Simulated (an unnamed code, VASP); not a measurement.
# CrRu35: VASP beside the unnamed code, part 2 of 2

One calculation is typed for both programs; each brings its own data sets and cutoff. How far apart do they land?  The structure shown is the end of the VASP relaxation below.

VASP 6.6.1 and the unnamed code.

So far: Starting point; VASP: relaxation, PBEsol.

### Step 3. The unnamed code: single point, PBEsol

Level of this step: the unnamed code beside VASP: Kohn-Sham DFT, plane waves, PBEsol (unnamed code).

The unnamed code runs on its default PAW (the set named soft_2) files.

The same cell, functional, mesh and smearing now go to the unnamed code, which takes its cutoff from its data sets.

input.yaml

```yaml
crystal:
  lattice:
    - [8.05787429, 0.0, 0.0]
    - [-4.02893714, 6.97832383, 0.0]
    - [0.0, 0.0, 8.46638504]
  atoms:
    - { symbol: Cr, position: [1.3e-07, 0.99999953, 2.2e-07], spin: 0.6 }
    - { symbol: Ru, position: [6.0e-08, 0.99999979, 0.49999988] }
    - { symbol: Ru, position: [0.99944315, 0.33158232, 1.0e-08] }
    - { symbol: Ru, position: [0.99948345, 0.33317518, 0.49999991] }
    - { symbol: Ru, position: [0.99944338, 0.66786112, 1.4e-07] }
    - { symbol: Ru, position: [0.99948327, 0.66630845, 0.49999991] }
    - { symbol: Ru, position: [0.33213888, 0.00055661, 3.0e-08] }
    - { symbol: Ru, position: [0.33369151, 0.00051655, 0.49999992] }
    - { symbol: Ru, position: [0.33213892, 0.33158202, 4.0e-08] }
    - { symbol: Ru, position: [0.33369175, 0.33317505, 0.49999999] }
    - { symbol: Ru, position: [0.33333326, 0.66666683, 5.0e-08] }
    - { symbol: Ru, position: [0.3333333, 0.66666682, 0.49999993] }
    - { symbol: Ru, position: [0.66841772, 0.00055679, 1.2e-07] }
    - { symbol: Ru, position: [0.66682479, 0.00051647, 0.49999983] }
    - { symbol: Ru, position: [0.66666653, 0.33333345, 7.0e-08] }
    - { symbol: Ru, position: [0.6666666, 0.33333356, 0.49999994] }
    - { symbol: Ru, position: [0.66841803, 0.66786118, 1.4e-07] }
    - { symbol: Ru, position: [0.66682509, 0.6663083, 0.49999985] }
    - { symbol: Ru, position: [0.10999991, 0.21999978, 0.24849399] }
    - { symbol: Ru, position: [0.10999996, 0.21999989, 0.75150585] }
    - { symbol: Ru, position: [0.11134604, 0.55567337, 0.24973676] }
    - { symbol: Ru, position: [0.111346, 0.55567335, 0.75026324] }
    - { symbol: Ru, position: [0.11000018, 0.88999982, 0.24849393], spin: 0.6 }
    - { symbol: Ru, position: [0.11000016, 0.88999977, 0.75150607], spin: 0.6 }
    - { symbol: Ru, position: [0.44410854, 0.22205398, 0.24981577] }
    - { symbol: Ru, position: [0.44410853, 0.22205406, 0.7501842] }
    - { symbol: Ru, position: [0.44432709, 0.55567307, 0.24973675] }
    - { symbol: Ru, position: [0.4443271, 0.5556731, 0.75026331] }
    - { symbol: Ru, position: [0.44432686, 0.88865413, 0.24973666] }
    - { symbol: Ru, position: [0.44432688, 0.88865413, 0.75026338] }
    - { symbol: Ru, position: [0.77794547, 0.22205424, 0.24981581] }
    - { symbol: Ru, position: [0.7779455, 0.2220542, 0.75018425] }
    - { symbol: Ru, position: [0.77794586, 0.55589147, 0.2498158] }
    - { symbol: Ru, position: [0.77794596, 0.55589155, 0.75018424] }
    - { symbol: Ru, position: [0.78000007, 0.89000008, 0.24849397] }
    - { symbol: Ru, position: [0.78000006, 0.89000004, 0.75150604], spin: 0.6 }
hamiltonian:
  xc: pbesol
  pseudopotentials: { kind: paw }
magnetization:
  spin_polarized: true
kpoints:
  mp_grid: { grid: [5, 5, 4] }
scf:
  occupations: { method: methfessel_paxton, width: 0.2 }
  n_extra_bands: 16
output:
  forces: true
  eigenvalues: true
  write_density: true
  write_potential: true
  elf: true
  volumetric_format: npy
```

On the command line:

```
$ dft run input.yaml --threads 8 --pin off --max-ram 18432MiB --backend cpu --events-out ev --progress --plain --runs-dir out
```

Numbers of over 12 decimals in the logs are rounded to 6 here.

Output:

```text
Warning: the band count 303 (scf.n_extra_bands) hosts the net moment |M| = 2.4000 μB (N_el = 574) but caps the reachable moment at 2·n_bands − N_el = 32.0000 μB, below the 346 bands that the automatic rule leaves for it — a moment growing past the seed, or the majority channel's smearing tail, pins there with fewer empty majority states than that count leaves; raise or omit scf.n_extra_bands unless the cap is intended
scf.n_extra_bands = 16 over 287 filled bands (N_el = 574.0): the run solves 303 bands
Engine: dft, aarch64-unknown-linux-gnu
Pseudopotentials: kind: paw
Pseudopotential: Cr, paw, valence charge 14, recommended cutoff 420 eV (normal), Cr.paw
Pseudopotential: Ru, paw, valence charge 16, recommended cutoff 420 eV (normal), Ru.paw
Functional definition: PBEsol
  exchange = pbesol_x
  correlation = pbesol_c
Crystal: 36 atoms, lattice volume = 476.069 Å³
Basis set: ecut = 420 eV, 9395 PW (Γ), exchange–correlation on 108×108×120 points (8 copies of the dense FFT grid, shifted against one another)
Bands: 303, of which v1, the nominal top of the filled ones, is band 287 counted from 1 (286 counted from 0)
Symmetry: 1 space group operations
Space group: P1 (ITA 1), of the structure as read, at distance tolerance 7.8e-5 Å
Magnetic group: BNS 1.1 (UNI 1), of the structure as read, at distance tolerance 7.8e-5 Å
k-points: 51 of 100 (time reversal used)
Non-local potential: Cr, projectors of the file, l = 0: 3, l = 1: 2, l = 2: 3, l = 3: 1
Non-local potential: Ru, projectors of the file, l = 0: 3, l = 1: 2, l = 2: 2, l = 3: 1
PAW form: soft (Blöchl's): semilocal exchange-correlation on the pseudo side does not see the compensation charge
PAW frozen core: Cr, regenerated for the run's functional, and the local potential with it (the file was generated under x = pbe(κ = 0.804, μ = 0.219515), c = pbe(β = 0.066725))
PAW frozen core: Ru, regenerated for the run's functional, and the local potential with it (the file was generated under x = pbe(κ = 0.804, μ = 0.219515), c = pbe(β = 0.066725))
PAW one-centre angular grid: Cr, 590 points (default); XC on 64 Gauss nodes
PAW one-centre angular grid: Ru, 590 points (default); XC on 64 Gauss nodes
Initial density: superposition of atomic densities (chi_scale 0.1, normalization cell, long waves kept (reshape's long-wave potential 0.10 eV rms))
Starting moments: Σ|m| = 2.4 μB on 4 of 36 sites
Initial wavefunctions: pseudopotential atomic-orbital guess
Functional: x = pbesol(κ = 0.804, μ = 0.123457), c = pbesol(β = 0.046)
SCF iter   1: F=—  HF=-206959.810559 eV  |F-HF|=—  |Δ(HF+E_count)|=         —  Δρ=7.17e-2 (↑7.17e-2 ↓7.08e-2)  dr2=1.32e2  dr2_m=4.28e-1  M=0.188 μB ∫|m|=0.656 μB  β_m=0.30  ethr=3.10e-3  ⟨swp⟩=5.0  Hψ=101535  notcnv=0
Mixer restart at iter 1: flushing history
preconditioner: auto → Kerker (q_TF=auto, 2.815 Å⁻¹)  [metal: Δε(μ)=0.000 eV  Ē_g=4.409 eV  σ=0.200 eV  W_gap=0.00  n_scr=198 (ndim 8)  ℏωp=28.8 eV  f_vac=0.000  D(μ)=24.66/eV (n_scr^D=212)]
spin=Collinear: Kerker preconditioning applied to the charge; magnetization (m = ρ↑ − ρ↓) channel mixes plain (no charge-response kernel on spin).
SCF iter   2: F=—  HF=-206940.824037 eV  |F-HF|=—  |Δ(HF+E_count)|=    1.90e1  Δρ=4.69e-2 (↑4.69e-2 ↓4.54e-2)  dr2=5.13e1  dr2_m=1.99e-1  M=0.157 μB ∫|m|=0.644 μB  β_m=0.55  ethr=3.10e-3  ⟨swp⟩=2.0  Hψ=55048  notcnv=0  defer=3
SCF iter   3: F=—  HF=-206924.344135 eV  |F-HF|=—  |Δ(HF+E_count)|=    1.65e1  Δρ=2.05e-2 (↑2.05e-2 ↓1.93e-2)  dr2=1.19e1  dr2_m=1.75e-2  M=0.073 μB ∫|m|=0.387 μB  β_m=0.54  ethr=3.10e-3  ⟨swp⟩=3.0  Hψ=98413  notcnv=0
SCF iter   4: F=—  HF=-206927.250155 eV  |F-HF|=—  |Δ(HF+E_count)|=    2.91e0  Δρ=9.52e-3 (↑8.63e-3 ↓9.52e-3)  dr2=1.94e0  dr2_m=9.60e-3  M=0.033 μB ∫|m|=0.312 μB  β_m=0.51  ethr=2.08e-3  ⟨swp⟩=2.4  Hψ=71618  notcnv=0
SCF iter   5: F=—  HF=-206927.075188 eV  |F-HF|=—  |Δ(HF+E_count)|=   1.75e-1  Δρ=4.87e-3 (↑4.87e-3 ↓4.56e-3)  dr2=3.37e-1  dr2_m=3.34e-3  M=0.028 μB ∫|m|=0.246 μB  β_m=0.62  ethr=3.38e-4  ⟨swp⟩=3.2  Hψ=59787  notcnv=0
SCF iter   6: F=—  HF=-206927.191914 eV  |F-HF|=—  |Δ(HF+E_count)|=   1.17e-1  Δρ=1.79e-3 (↑1.73e-3 ↓1.79e-3)  dr2=1.49e-1  dr2_m=7.70e-4  M=0.013 μB ∫|m|=0.139 μB  β_m=0.55  ethr=5.87e-5  ⟨swp⟩=2.0  Hψ=64166  notcnv=0
SCF iter   7: F=—  HF=-206927.183468 eV  |F-HF|=—  |Δ(HF+E_count)|=   8.45e-3  Δρ=1.10e-3 (↑7.80e-4 ↓1.10e-3)  dr2=3.40e-2  dr2_m=3.16e-4  M=0.009 μB ∫|m|=0.101 μB  β_m=0.57  ethr=2.59e-5  ⟨swp⟩=1.9  Hψ=33970  notcnv=0
SCF iter   8: F=—  HF=-206927.185993 eV  |F-HF|=—  |Δ(HF+E_count)|=   2.53e-3  Δρ=3.60e-4 (↑3.60e-4 ↓3.04e-4)  dr2=2.68e-3  dr2_m=1.55e-4  M=0.010 μB ∫|m|=0.078 μB  β_m=0.61  ethr=5.93e-6  ⟨swp⟩=2.0  Hψ=41209  notcnv=0
SCF iter   9: F=—  HF=-206927.185640 eV  |F-HF|=—  |Δ(HF+E_count)|=   3.53e-4  Δρ=3.03e-4 (↑3.03e-4 ↓1.27e-4)  dr2=8.94e-4  dr2_m=7.54e-5  M=0.010 μB ∫|m|=0.057 μB  β_m=0.73  ethr=4.67e-7  ⟨swp⟩=2.0  Hψ=59980  notcnv=0
[...]
iteration 11: the input's own smearing fills from here on; a Gaussian of 0.2 eV has filled iterations ahead of it
[...]
SCF iter  21: F=—  HF=-206926.896120 eV  |F-HF|=—  |Δ(HF+E_count)|=   2.07e-8  S|Δr|=    0.00e0  Δρ=1.76e-6 (↑1.50e-6 ↓1.76e-6)  dr2=1.21e-7  dr2_m=1.87e-10  M=0.000 μB ∫|m|=0.000 μB  β_m=0.62  ethr=9.08e-11  ⟨swp⟩=2.0  Hψ=34216  notcnv=0
SCF iter  22: F=—  HF=-206926.896120 eV  |F-HF|=—  |Δ(HF+E_count)|=   1.34e-8  S|Δr|=    0.00e0  Δρ=4.06e-6 (↑4.06e-6 ↓4.06e-6)  dr2=5.26e-7  dr2_m=1.25e-11  M=-0.000 μB ∫|m|=0.000 μB  β_m=0.43  ethr=1.74e-11  ⟨swp⟩=8.6  Hψ=177475  notcnv=0  recentre
SCF iter  23: F=-206926.896120 eV  HF=-206926.896120 eV  |F-HF|=4.16e-9  |Δ(HF+E_count)|=   1.98e-8  S|Δr|=    0.00e0  Δρ=3.80e-7 (↑3.74e-7 ↓3.80e-7)  dr2=4.58e-9  dr2_m=1.99e-11  M=0.000 μB ∫|m|=0.000 μB  ethr=1.74e-11  ⟨swp⟩=5.0  Hψ=165684  notcnv=0
SCF 1 converged in 23 iterations: F = -206926.896120 eV  dr2 = 4.58e-9
  greatest PAW one-centre occupation: 1.000 electrons in one spin orbital (limit 2), on the Cr atom at site 0 (counted from 0), in its partial waves of l = 0
the search or the solves at the SCF's close seem to have found levels that the self-consistency loop had missed (the run counts 3). By its estimate they hold under 1e-12 electrons; where the run keeps them, the occupations were computed again with them
WARN: the starting moments were not kept: the SCF closed with an absolute magnetisation of 2.3e-5 μB, where they sum to 2.4 μB in size (4 sites). That is at most 0.1 of that sum. Measured as dr2_m measures the in/out step, that magnetisation stands 1.7e-11 eV from none, at or under the dr2_threshold of 1.0e-7 eV: it is no larger than a step whose dr2_m would equal this threshold. The system may hold no moment; this S [...]
this state was not tested for a lower state beside it, because cold or Methfessel-Paxton smearing, or corrected tetrahedra, fill the levels in a way that the test cannot read (fill_not_monotonic; see scf.lower_state_search)
SCF converged after 23 iterations
Magnetization: 0.0000 μB (287.0000 up, 287.0000 down)
Absolute magnetization: 0.0000 μB (∫|ρ↑−ρ↓|, with the PAW one-centre terms)
Spin contamination: 0.0000 ħ² per cell (⟨S²⟩ above its minimum at these occupations)
Per-site moments (μB) at R_I (Å): [(2.0721795512309193e-6, 1.074330), (-1.6194963340129583e-6, 1.082846), (2.854131901831435e-7, 1.077974), (1.1253900486158918e-7, 1.081709), (7.884629041560064e-9, 1.077972), (-2.3913376937918125e-7, 1.081708), (-6.556437212046827e-8, 1.077973), (-3.219263496907021e-7, 1.081709), (4.035970632138706e-7, 1.077973), (2.7047960540353133e-7, 1.081709), (-8.138980333373402e-7, 1.081211), ( [...]
Free energy (F): -206926.896120 eV
Harris-Foulkes:  -206926.896120 eV  (|F-HF|=4.16e-9)
Internal energy: -206926.888598 eV  (E = F + TS)
E sigma→0 (E₀):  -206926.894239 eV
Entropy (-TS):   -0.007521 eV (-0.209 meV/atom)
Fermi energy:    23.905604 eV
Step filling:    the computed levels leave a gap of 0.0000 eV = 0.0 smearing widths at the electron count; against every level under it full and every level over it empty, smearing changes F+E_penalty+E_count by -8.684 meV and its σ→0 estimate by -6.803 meV
--- Per-component energies (eV) ---
  E_band       = -1739.073907
  E_kinetic    = 18367.649861
  E_local      = -44396.200311  (includes V_loc(G=0)·N_el)
  E_nonlocal   = 12143.638216
  E_hartree    = 14359.511877
  E_xc         = -6786.153949
  E_vxc        = -8552.680946  (∫ρ·V_xc dr)
  E_paw        = -120145.947113  (= ΣΔE_a)
  E_vpaw       = -8020.497306  (= ΣTr[D̂ρ^β])
  E_aug_tail   = -0.007307  (compensation charges beyond the density's cutoff)
  E_ewald      = -80478.405231
  E_core_change = 9.025359  (= ΣΔE_core)
  E_smearing   = -0.007521  (= −TS)
  E_closure    = 0.000000  (closes the sum)
  Σ components = -206926.896120   (vs F -206926.896120, Δ=0.00e0)
--- Forces (eV/Å), atoms counted from 1 ---
  atom   1  Cr    -0.00003495     0.00004171    -0.00001941
  atom   2  Ru    -0.00002472     0.00002722     0.00002083
  atom   3  Ru     0.00248147    -0.03178162    -0.00000419
  atom   4  Ru     0.01274245    -0.00531215     0.00001107
  atom   5  Ru    -0.02628905     0.01799489    -0.00001895
  atom   6  Ru     0.00181379     0.01367413     0.00001398
  atom   7  Ru    -0.02873682     0.01377397    -0.00000922
  atom   8  Ru    -0.01093983    -0.00838549     0.00001417
  atom   9  Ru    -0.00247928    -0.03174828    -0.00000753
  atom  10  Ru    -0.01276665    -0.00529519     0.00000191
  atom  11  Ru     0.00002885    -0.00002736    -0.00000796
  atom  12  Ru     0.00001632    -0.00001184     0.00001144
  atom  13  Ru     0.02875808     0.01375448    -0.00001922
  atom  14  Ru     0.01096867    -0.00837237     0.00002604
  atom  15  Ru     0.00002285    -0.00001223    -0.00001241
  atom  16  Ru     0.00002482    -0.00003106     0.00001304
  atom  17  Ru     0.02625436     0.01800442    -0.00002049
  atom  18  Ru    -0.00181641     0.01370084     0.00002259
  atom  19  Ru    -0.00000143     0.00181116    -0.05450326
  atom  20  Ru    -0.00000223     0.00179437     0.05451505
  atom  21  Ru     0.00386170     0.00215808    -0.00803637
  atom  22  Ru     0.00386225     0.00216449     0.00803637
  atom  23  Ru     0.00149967    -0.00086685    -0.05448433
  atom  24  Ru     0.00149609    -0.00086065     0.05448287
[...]
atom  29  Ru     0.00003574    -0.00444695    -0.00802314
  atom  30  Ru     0.00003742    -0.00444338     0.00801716
  atom  31  Ru     0.00192153    -0.00107728    -0.01745100
  atom  32  Ru     0.00191458    -0.00107894     0.01744201
  atom  33  Ru    -0.00002215     0.00217520    -0.01745905
  atom  34  Ru    -0.00003109     0.00217164     0.01745510
  atom  35  Ru    -0.00154271    -0.00090007    -0.05449495
  atom  36  Ru    -0.00154334    -0.00089406     0.05449177
  max |Σ_I F_I| component: 9.64e-7 eV/Å
--- Band table (eV; the first three rows and the last of 102) ---
  k-point 0 ↑: bands = [... 283 lower, 24.1073, 24.1636, 24.1636, 24.1793, 24.5236, 24.5236, 24.5590, 24.5590, ... 12 higher]
  k-point 1 ↑: bands = [... 283 lower, 24.1507, 24.1507, 24.1555, 24.1992, 24.1992, 24.2288, 24.4136, 24.4154, ... 12 higher]
  k-point 2 ↑: bands = [... 283 lower, 24.0026, 24.0103, 24.0104, 24.0253, 24.0253, 24.1305, 24.1305, 24.2257, ... 12 higher]
  k-point 50 ↓: bands = [... 283 lower, 23.6573, 23.6589, 23.6742, 23.7578, 23.7910, 23.8974, 24.0577, 24.1051, ... 12 higher]
```

Run time: 38 min. Hardware: 8 threads of Arm Neoverse N1, shared host; peak memory 13 GiB; 5 h of CPU time.

### Step 4. Comparison

Known differences besides the PAW data sets themselves: the data sets hold 574 valence electrons in the unnamed code (default PAW (the set named soft_2) files) and 286 in VASP; the cutoff is 420 eV in the unnamed code and 300 eV in VASP (PREC = Normal, projectors in real space); the unnamed code makes its cores anew for this functional, VASP keeps those of its PBE data sets. Total energies have different zeros and are not compared.

At this near-relaxed geometry the largest component of a force difference is 45 meV/Å.

### Step 5. Looking for the cause

The difference is large enough to ask for its cause, so further runs change the set-up of one program at a time, as the table lists.

| run | r.m.s. force difference (meV/Å) |
| --- | --- |
| as above | 17 |
| cores kept as stored, as VASP does, whose cores stay as stored | 17 |

The further unnamed-code run took 35 min on 8 threads of Arm Neoverse N1, shared host.

### Step 6. Results

| Quantity | Value |
| --- | --- |
| r.m.s. force difference (single point, PBEsol) | 17 meV/Å |

**Reading.** The r.m.s. force difference is 17 meV/Å (single point, PBEsol), beyond the 12 meV/Å picked in this series as the mark of a large difference. For single point, PBEsol: no further run halves the r.m.s. force difference; only the unnamed code's side was varied. 2 further runs on this material are not shown. How closely two codes agree says nothing of how well the functional describes the real material.

[Lines on the potential files, build, host, timing and source positions are cut from VASP's logs without a mark.]

[Logs are printed without paths, hosts, clocks, repeated set-up lines and the standing remarks that a program may print on its own settings, such as how far it seeks lower states.]

[Hosts, paths, dates, database ids (printed as entryN), source tags and the programs' standing remarks are cut or masked in the printed files.]
